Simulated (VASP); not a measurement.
Calculation: PBE GGA, VASP's PBE PAW potentials (set 64) (plane waves; VASP).

Input for VASP

POSCAR:
```
In
3.4327730
 -0.4800273715   0.4800273715   0.7342667284
  0.4800273715  -0.4800273715   0.7342667284
  0.4800273715   0.4800273715  -0.7342667284
In
1
Cartesian
  0.0000000000   0.0000000000   0.0000000000
```

**KPOINTS**
```
Automatic mesh
0
Gamma
14 14 14
0 0 0
```

**INCAR**
```
! general
SYSTEM  = In
PREC    = Accurate
ENCUT   = 300
LREAL   = F
LASPH   = T

! electronic loop
EDIFF   = 1E-12
NELM    = 100
ALGO    = Normal
LMAXMIX = 4

! smearing
ISMEAR  = -1
SIGMA   = 0.1

! functional
GGA     = PE

! ions
ISIF    = 2

! output
LWAVE   = F
LCHARG  = F
```

POTCAR, in this order: In_d (PBE.64 set). Program: vasp_std.

What VASP printed:

**OUTCAR**
```
 ion  position               nearest neighbor table
   1  0.000  0.000  0.000-
  LATTYP: Found a body centered tetragonal cell.
 ALAT       =     3.2956500000
 C/A-ratio  =     1.5296351251
 Subroutine PRICEL returns:
 Original cell was already a primitive cell.
 Subroutine GETGRP returns: Found 16 space group operations
The static configuration has the point symmetry D_4h.
The dynamic configuration has the point symmetry D_4h.
 Subroutine INISYM returns: Found 16 space group operations
 Subroutine IBZKPT returns following result:
 Found    244 irreducible k-points:

 Following reciprocal coordinates:
            Coordinates               Weight
  0.000000  0.000000  0.000000      1.000000
  0.071429  0.000000  0.000000      8.000000
  0.142857  0.000000 -0.000000      8.000000
  0.214286  0.000000 -0.000000      8.000000
  0.285714  0.000000 -0.000000      8.000000
  0.357143  0.000000  0.000000      8.000000
  0.428571  0.000000 -0.000000      8.000000
  0.500000  0.000000 -0.000000      4.000000
  0.071429  0.071429  0.000000      8.000000
  0.142857  0.071429  0.000000     16.000000
  0.214286  0.071429 -0.000000     16.000000
  0.285714  0.071429  0.000000     16.000000
  0.357143  0.071429  0.000000     16.000000
  0.428571  0.071429 -0.000000     16.000000
  0.500000  0.071429 -0.000000     16.000000
 -0.428571  0.071429  0.000000     16.000000
 -0.357143  0.071429  0.000000     16.000000
 -0.285714  0.071429  0.000000     16.000000
 -0.214286  0.071429  0.000000     16.000000
 -0.142857  0.071429  0.000000     16.000000
 -0.071429  0.071429  0.000000      4.000000
  0.142857  0.142857 -0.000000      8.000000
  0.214286  0.142857 -0.000000     16.000000
  0.285714  0.142857 -0.000000     16.000000
  0.357143  0.142857  0.000000     16.000000
  0.428571  0.142857 -0.000000     16.000000
  0.500000  0.142857  0.000000     16.000000
 -0.428571  0.142857  0.000000     16.000000
 -0.357143  0.142857  0.000000     16.000000
 -0.285714  0.142857  0.000000     16.000000
 -0.214286  0.142857  0.000000     16.000000
 -0.142857  0.142857  0.000000      4.000000
  0.214286  0.214286  0.000000      8.000000
  0.285714  0.214286  0.000000     16.000000
  0.357143  0.214286  0.000000     16.000000
  0.428571  0.214286  0.000000     16.000000
  0.500000  0.214286  0.000000     16.000000
 -0.428571  0.214286 -0.000000     16.000000
 -0.357143  0.214286  0.000000     16.000000
 -0.285714  0.214286  0.000000     16.000000
   k-points           NKPTS =    244   k-points in BZ     NKDIM =    244   number of bands    NBANDS=     10
   number of dos      NEDOS =    301   number of ions     NIONS =      1
   total plane-waves  NPLWV =   8000
   dimension x,y,z NGX =    20 NGY =   20 NGZ =   20
   dimension x,y,z NGXF=    40 NGYF=   40 NGZF=   40
   ions per type =               1
   PREC   = accura    normal or accurate (medium, high low for compatibility)
   ISTART =      0    job   : 0-new  1-cont  2-samecut
   ICHARG =      2    charge: 1-file 2-atom 10-const
   ISPIN  =      1    spin polarized calculation?
   LNONCOLLINEAR =      F non collinear calculations
   LSORBIT =      F    spin-orbit coupling
   INIWAV =      1    electr: 0-lowe 1-rand  2-diag
   ENCUT  =  300.0 eV  22.05 Ry    4.70 a.u.   4.85  4.85  4.85*2*pi/ulx,y,z
   NELM   =    100;   NELMIN=  2; NELMDL= -5     # of ELM steps
   EDIFF  = 0.1E-11   stopping-criterion for ELM
   LREAL  =      F    real-space projection
   NLSPLINE    = F    spline interpolate recip. space projectors
   LMAXMIX     =    4 max onsite mixed and CHGCAR
...
```

File OSZICAR:
```
...
DAV:  12    -0.256854426273E+01    0.45319E-07   -0.39929E-09  5422   0.902E-04    0.163E-04
DAV:  13    -0.256854425543E+01    0.72976E-08   -0.19993E-10  5886   0.193E-04    0.355E-05
DAV:  14    -0.256854425653E+01   -0.10980E-08   -0.14477E-11  6866   0.618E-05    0.487E-06
DAV:  15    -0.256854425712E+01   -0.58549E-09   -0.74641E-13  3066   0.935E-06    0.262E-06
DAV:  16    -0.256854425721E+01   -0.95497E-10   -0.32869E-13  2808   0.581E-06    0.177E-07
DAV:  17    -0.256854425738E+01   -0.16257E-09   -0.49139E-13  2778   0.251E-06    0.794E-08
DAV:  18    -0.256854425760E+01   -0.21873E-09   -0.23768E-13  2770   0.224E-06    0.843E-08
DAV:  19    -0.256854425700E+01    0.59526E-09   -0.30740E-13  2760   0.116E-06    0.366E-08
DAV:  20    -0.256854425750E+01   -0.49863E-09   -0.37099E-13  2730   0.682E-07    0.334E-08
DAV:  21    -0.256854425803E+01   -0.53592E-09   -0.27361E-13  2700   0.491E-07    0.190E-08
DAV:  22    -0.256854425737E+01    0.66530E-09   -0.38796E-13  2716   0.351E-07    0.134E-08
DAV:  23    -0.256854425807E+01   -0.70236E-09   -0.40435E-13  2676   0.189E-07    0.880E-09
DAV:  24    -0.256854425689E+01    0.11805E-08   -0.42268E-13  2684   0.149E-07    0.740E-09
DAV:  25    -0.256854425786E+01   -0.96793E-09   -0.20382E-13  2676   0.930E-08    0.242E-09
DAV:  26    -0.256854425783E+01    0.29331E-10   -0.18904E-13  2656   0.698E-08    0.447E-09
DAV:  27    -0.256854425730E+01    0.53296E-09   -0.58138E-13  2662   0.469E-08    0.169E-09
DAV:  28    -0.256854425715E+01    0.14938E-09   -0.26873E-13  2648   0.291E-08    0.239E-09
DAV:  29    -0.256854425775E+01   -0.59890E-09   -0.52463E-14  2626   0.227E-08    0.126E-09
DAV:  30    -0.256854425747E+01    0.27421E-09   -0.26587E-13  2622   0.130E-08    0.173E-09
DAV:  31    -0.256854425719E+01    0.28103E-09   -0.14295E-13  2638   0.108E-08    0.118E-09
DAV:  32    -0.256854425750E+01   -0.30445E-09   -0.23258E-13  2660   0.627E-09    0.111E-09
DAV:  33    -0.256854425800E+01   -0.50886E-09   -0.24272E-13  2624   0.431E-09    0.108E-09
DAV:  34    -0.256854425782E+01    0.18554E-09   -0.28360E-13  2612   0.246E-09    0.111E-09
DAV:  35    -0.256854425736E+01    0.46089E-09    0.48868E-14  2586   0.201E-09    0.120E-09
DAV:  36    -0.256854425781E+01   -0.44770E-09   -0.10522E-14  2608   0.263E-09    0.154E-09
DAV:  37    -0.256854425784E+01   -0.39108E-10   -0.24157E-13  2588   0.142E-09    0.103E-09
DAV:  38    -0.256854425742E+01    0.42019E-09   -0.12582E-13  2580   0.321E-09    0.516E-10
DAV:  39    -0.256854425747E+01   -0.41155E-10   -0.24870E-13  2584   0.277E-09    0.227E-10
DAV:  40    -0.256854425689E+01    0.57344E-09    0.20533E-14  2562   0.558E-10    0.257E-10
DAV:  41    -0.256854425693E+01   -0.34561E-10   -0.39422E-13  2574   0.678E-10    0.101E-10
DAV:  42    -0.256854425748E+01   -0.55411E-09   -0.37928E-13  2586   0.686E-10    0.175E-10
DAV:  43    -0.256854425684E+01    0.64097E-09   -0.52947E-13  2600   0.123E-09    0.194E-10
DAV:  44    -0.256854425764E+01   -0.79945E-09    0.30093E-15  2562   0.863E-10    0.241E-10
DAV:  45    -0.256854425746E+01    0.18076E-09   -0.38614E-13  2558   0.926E-10    0.143E-10
DAV:  46    -0.256854425764E+01   -0.18417E-09   -0.68702E-14  2560   0.286E-10    0.143E-10
DAV:  47    -0.256854425736E+01    0.27831E-09   -0.27538E-13  2584   0.120E-10    0.132E-10
DAV:  48    -0.256854425746E+01   -0.98225E-10   -0.22459E-13  2546   0.454E-10    0.916E-11
DAV:  49    -0.256854425682E+01    0.64665E-09   -0.33319E-13  2560   0.104E-10    0.184E-10
DAV:  50    -0.256854425749E+01   -0.67894E-09   -0.31968E-13  2582   0.527E-10    0.193E-10
DAV:  51    -0.256854425818E+01   -0.68508E-09   -0.13206E-13  2564   0.703E-10    0.245E-10
DAV:  52    -0.256854425763E+01    0.55002E-09   -0.47654E-13  2556   0.403E-10    0.178E-10
DAV:  53    -0.256854425739E+01    0.24465E-09   -0.19840E-13  2558   0.767E-10    0.706E-11
DAV:  54    -0.256854425813E+01   -0.74670E-09   -0.20345E-13  2564   0.193E-10    0.231E-10
DAV:  55    -0.256854425758E+01    0.55138E-09    0.34150E-14  2550   0.602E-10    0.168E-10
DAV:  56    -0.256854425812E+01   -0.54229E-09   -0.36105E-13  2560   0.610E-10    0.180E-10
DAV:  57    -0.256854425721E+01    0.91291E-09   -0.10347E-13  2540   0.433E-10    0.242E-10
DAV:  58    -0.256854425747E+01   -0.26102E-09   -0.10102E-13  2548   0.612E-10    0.692E-11
DAV:  59    -0.256854425716E+01    0.31537E-09   -0.22563E-13  2534   0.312E-10    0.938E-11
DAV:  60    -0.256854425696E+01    0.19418E-09   -0.21756E-13  2564   0.241E-10    0.639E-11
DAV:  61    -0.256854425805E+01   -0.10871E-08   -0.33923E-13  2532   0.151E-10    0.316E-10
DAV:  62    -0.256854425727E+01    0.77398E-09   -0.35855E-13  2536   0.844E-10    0.224E-10
DAV:  63    -0.256854425776E+01   -0.48817E-09   -0.35372E-13  2528   0.665E-10    0.152E-10
DAV:  64    -0.256854425735E+01    0.41223E-09   -0.22228E-13  2524   0.390E-10    0.118E-10
DAV:  65    -0.256854425686E+01    0.49363E-09   -0.39428E-13  2532   0.449E-10    0.169E-10
DAV:  66    -0.256854425702E+01   -0.16053E-09   -0.85951E-14  2544   0.221E-10    0.853E-11
DAV:  67    -0.256854425716E+01   -0.14074E-09   -0.45694E-13  2524   0.201E-10    0.504E-11
DAV:  68    -0.256854425733E+01   -0.16871E-09   -0.11215E-13  2520   0.131E-10    0.462E-11
DAV:  69    -0.256854425745E+01   -0.12324E-09   -0.19837E-13  2538   0.679E-11    0.405E-11
DAV:  70    -0.256854425746E+01   -0.12278E-10   -0.13537E-13  2516   0.724E-11    0.182E-11
DAV:  71    -0.256854425750E+01   -0.37062E-10   -0.42473E-13  2522   0.646E-11    0.251E-11
DAV:  72    -0.256854425763E+01   -0.12619E-09   -0.16188E-13  2512   0.560E-11    0.519E-11
DAV:  73    -0.256854425755E+01    0.73442E-10   -0.19603E-14  2534   0.914E-11    0.364E-11
DAV:  74    -0.256854425759E+01   -0.38881E-10   -0.30774E-13  2534   0.929E-11    0.449E-11
DAV:  75    -0.256854425767E+01   -0.76398E-10   -0.43820E-13  2526   0.498E-11    0.497E-11
DAV:  76    -0.256854425766E+01    0.95497E-11   -0.61471E-13  2504   0.476E-11    0.367E-11
DAV:  77    -0.256854425761E+01    0.48203E-10   -0.30581E-13  2516   0.505E-11    0.404E-11
DAV:  78    -0.256854425769E+01   -0.82082E-10   -0.36315E-13  2534   0.585E-11    0.429E-11
DAV:  79    -0.256854425762E+01    0.73214E-10   -0.34448E-13  2502   0.699E-11    0.509E-11
DAV:  80    -0.256854425761E+01    0.63665E-11   -0.20409E-13  2506   0.768E-11    0.476E-11
DAV:  81    -0.256854425769E+01   -0.80263E-10   -0.38144E-13  2510   0.505E-11    0.606E-11
DAV:  82    -0.256854425763E+01    0.61164E-10   -0.24244E-13  2518   0.882E-11    0.572E-11
DAV:  83    -0.256854425767E+01   -0.42519E-10   -0.19795E-13  2516   0.654E-11    0.537E-11
DAV:  84    -0.256854425770E+01   -0.26603E-10   -0.30895E-13  2528   0.583E-11    0.534E-11
DAV:  85    -0.256854425765E+01    0.54570E-10   -0.28444E-13  2506   0.368E-11    0.486E-11
DAV:  86    -0.256854425768E+01   -0.38426E-10   -0.22140E-13  2502   0.527E-11    0.428E-11
DAV:  87    -0.256854425773E+01   -0.42746E-10   -0.34394E-13  2500   0.544E-11    0.469E-11
DAV:  88    -0.256854425771E+01    0.16371E-10   -0.38328E-13  2508   0.403E-11    0.436E-11
DAV:  89    -0.256854425776E+01   -0.45475E-10   -0.31679E-13  2492   0.369E-11    0.448E-11
DAV:  90    -0.256854425770E+01    0.52523E-10   -0.33000E-13  2484   0.435E-11    0.469E-11
DAV:  91    -0.256854425773E+01   -0.21600E-10   -0.21734E-13  2498   0.620E-11    0.518E-11
DAV:  92    -0.256854425769E+01    0.33197E-10   -0.34482E-13  2498   0.408E-11    0.554E-11
DAV:  93    -0.256854425772E+01   -0.28194E-10   -0.37248E-13  2490   0.418E-11    0.608E-11
DAV:  94    -0.256854425764E+01    0.81627E-10   -0.46420E-13  2490   0.423E-11    0.498E-11
DAV:  95    -0.256854425765E+01   -0.70486E-11   -0.16785E-13  2490   0.666E-11    0.463E-11
DAV:  96    -0.256854425772E+01   -0.69576E-10   -0.18102E-13  2490   0.333E-11    0.589E-11
DAV:  97    -0.256854425772E+01   -0.40927E-11   -0.44922E-13  2506   0.665E-11    0.622E-11
DAV:  98    -0.256854425772E+01   -0.13642E-11   -0.80423E-14  2492   0.428E-11    0.460E-11
DAV:  99    -0.256854425772E+01    0.29559E-11   -0.43406E-13  2504   0.385E-11    0.573E-11
DAV: 100    -0.256854425772E+01    0.18190E-11   -0.27644E-13  2498   0.379E-11
   1 F= -.25685443E+01 E0= -.25614221E+01  d E =-.142444E-01
```

OUTCAR:
```
------------------------ aborting loop EDIFF was not reached (unconverged)  ----------------------------
  FORCE on cell =-STRESS in cart. coord.  units (eV):
  Direction    XX          YY          ZZ          XY          YZ          ZX
  --------------------------------------------------------------------------------------
  Total       -0.0574770     -0.0574770     -0.0697653      0.0000000     -0.0000000      0.0000000
  in kB       -3.3637466     -3.3637466     -4.0828997      0.0000000     -0.0000000      0.0000000
  external PRESSURE =      -3.6034643 kB  Pullay stress =       0.0000000 kB
  volume of cell :       27.38
      direct lattice vectors                 reciprocal lattice vectors
    -1.647825000  1.647825000  2.520571000     0.000000000  0.303430279  0.198367751
     1.647825000 -1.647825000  2.520571000     0.303430279  0.000000000  0.198367751
     1.647825000  1.647825000 -2.520571000     0.303430279  0.303430279  0.000000000
 POSITION                                       TOTAL-FORCE (eV/Angst)
 -----------------------------------------------------------------------------------
      0.00000      0.00000      0.00000         0.000000     -0.000000      0.000000
 -----------------------------------------------------------------------------------
    total drift:                                0.000000     -0.000000     -0.000000
  FREE ENERGIE OF THE ION-ELECTRON SYSTEM (eV)
  ---------------------------------------------------
  free  energy   TOTEN  =        -2.5685442577 eV

  energy  without entropy=       -2.5542998532  energy(sigma->0) =       -2.56142206
```
(Selected blocks of OUTCAR.)

**stdout**
```
...
DAV:  81    -0.256854425769E+01   -0.80263E-10   -0.38144E-13  2510   0.505E-11    0.606E-11
DAV:  82    -0.256854425763E+01    0.61164E-10   -0.24244E-13  2518   0.882E-11    0.572E-11
DAV:  83    -0.256854425767E+01   -0.42519E-10   -0.19795E-13  2516   0.654E-11    0.537E-11
DAV:  84    -0.256854425770E+01   -0.26603E-10   -0.30895E-13  2528   0.583E-11    0.534E-11
DAV:  85    -0.256854425765E+01    0.54570E-10   -0.28444E-13  2506   0.368E-11    0.486E-11
DAV:  86    -0.256854425768E+01   -0.38426E-10   -0.22140E-13  2502   0.527E-11    0.428E-11
DAV:  87    -0.256854425773E+01   -0.42746E-10   -0.34394E-13  2500   0.544E-11    0.469E-11
DAV:  88    -0.256854425771E+01    0.16371E-10   -0.38328E-13  2508   0.403E-11    0.436E-11
DAV:  89    -0.256854425776E+01   -0.45475E-10   -0.31679E-13  2492   0.369E-11    0.448E-11
DAV:  90    -0.256854425770E+01    0.52523E-10   -0.33000E-13  2484   0.435E-11    0.469E-11
DAV:  91    -0.256854425773E+01   -0.21600E-10   -0.21734E-13  2498   0.620E-11    0.518E-11
DAV:  92    -0.256854425769E+01    0.33197E-10   -0.34482E-13  2498   0.408E-11    0.554E-11
DAV:  93    -0.256854425772E+01   -0.28194E-10   -0.37248E-13  2490   0.418E-11    0.608E-11
DAV:  94    -0.256854425764E+01    0.81627E-10   -0.46420E-13  2490   0.423E-11    0.498E-11
DAV:  95    -0.256854425765E+01   -0.70486E-11   -0.16785E-13  2490   0.666E-11    0.463E-11
DAV:  96    -0.256854425772E+01   -0.69576E-10   -0.18102E-13  2490   0.333E-11    0.589E-11
DAV:  97    -0.256854425772E+01   -0.40927E-11   -0.44922E-13  2506   0.665E-11    0.622E-11
DAV:  98    -0.256854425772E+01   -0.13642E-11   -0.80423E-14  2492   0.428E-11    0.460E-11
DAV:  99    -0.256854425772E+01    0.29559E-11   -0.43406E-13  2504   0.385E-11    0.573E-11
DAV: 100    -0.256854425772E+01    0.18190E-11   -0.27644E-13  2498   0.379E-11

 -----------------------------------------------------------------------------
|                                                                             |
|           W    W    AA    RRRRR   N    N  II  N    N   GGGG   !!!           |
|           W    W   A  A   R    R  NN   N  II  NN   N  G    G  !!!           |
|           W    W  A    A  R    R  N N  N  II  N N  N  G       !!!           |
|           W WW W  AAAAAA  RRRRR   N  N N  II  N  N N  G  GGG   !            |
|           WW  WW  A    A  R   R   N   NN  II  N   NN  G    G                |
|           W    W  A    A  R    R  N    N  II  N    N   GGGG   !!!           |
|                                                                             |
|     The electronic self-consistency was not achieved in the given           |
|     number of steps (NELM). The forces and other quantities evaluated       |
|     might not be reliable so examine the results carefully. If you find     |
|     spurious results, we suggest increasing NELM, if you were close to      |
|     convergence or switching to a different ALGO or adjusting the           |
|     density mixing parameters otherwise.                                    |
|                                                                             |
 -----------------------------------------------------------------------------

   1 F= -.25685443E+01 E0= -.25614221E+01  d E =-.142444E-01
```

The run stopped at NELM = 100 without meeting its extremely tight threshold, EDIFF = 1E-12 eV. The total energy had long been steady at -2.5685443 eV, so the missed threshold doesn't spoil it.

At this cut-off the stress carries a Pulay error, which pulls relaxed volumes low.

The structure comes from a computed database's In entry; how it stands against other phases isn't given here. The cell was not relaxed at this level. The run is one of a series of settings (EDIFF = 1E-12 against the base run), some of them coarse on purpose.
